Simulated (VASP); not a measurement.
Data:

```xyz
2
Lattice="0.0000 3.2332 3.2332 3.2332 0.0000 3.2332 3.2332 3.2332 0.0000" Properties=species:S:1:pos:R:3 pbc="T T T"
Ti     0.0000     0.0000     0.0000
Se     1.6166     1.6166     1.6166
```

Level of theory: PBE GGA, VASP's PBE PAW potentials (set 64) (plane waves; VASP). Run without spin polarisation, with 400 eV cut-off, 9×9×9 Γ-centred mesh, first-order Methfessel-Paxton smearing of 0.10 eV, potentials Ti_sv Se.

Energy and stress use the plane-wave basis of the starting cell.

### Question
The ions, cell shape and volume are relaxed. Which structure does the run end with?

### Answer

```xyz
2
Lattice="0.0000 2.8781 2.8781 2.8781 0.0000 2.8781 2.8781 2.8781 0.0000" Properties=species:S:1:pos:R:3 pbc="T T T"
Ti     0.0000     0.0000     0.0000
Se     1.4391     1.4391     1.4391
```
Space group F-43m (216), at a tolerance of 0.03 Å.

### Question
How do energy and volume change from the first to the last step?

### Answer
The energy (σ→0) changes by -501.4 meV/atom and the volume by -29.5 %, in 14 ionic steps.

The structure was generated: TiSe was put into the zinc blende type (F-43m), which need not be its known phase. This run relaxes it as a non-magnet; magnetic states, which could change the energies and the volume, weren't tried. Symmetry was kept, so distortions that lower it aren't found.
